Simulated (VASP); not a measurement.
A cell of As (a7) near equilibrium:

```
As
1.0
    3.73005    -1.90983    -0.00269
    3.73005     1.90983    -0.00269
    2.75447     0.00000     3.15810
As
2
Cartesian
  2.31960   0.00000   0.71595
  7.89495   0.00000   2.43678
```

The numbers are results of PBE GGA, VASP's PBE PAW potentials (set 64) (plane waves; VASP 6.6.1), not measurements.

```json
[
 {"run": "as it is", "ΔE (meV/atom)": "0.0", "σxx": "0.07", "σyy": "-0.02", "σzz": "-0.01", "largest shear component, with its sign (GPa)": "0.03", "largest force (eV/Å)": "0.004"},
 {"run": "after one change", "ΔE (meV/atom)": "6.4", "σxx": "0.37", "σyy": "-0.78", "σzz": "-0.64", "largest shear component, with its sign (GPa)": "-1.65", "largest force (eV/Å)": "0.340"}
]
```
Stress is in GPa, positive when the cell is compressed.

What was changed between the two runs?
A) biaxial strain of +1.0 % in the xz plane
B) biaxial strain of +4.0 % in the yz plane with the ions relaxed
C) biaxial strain of +2.0 % in the xz plane
D) atom 2 (As) moved by -0.075 Å along z

D, atom 2 (As) moved by -0.075 Å along z

The compound is As in the a7 structure.
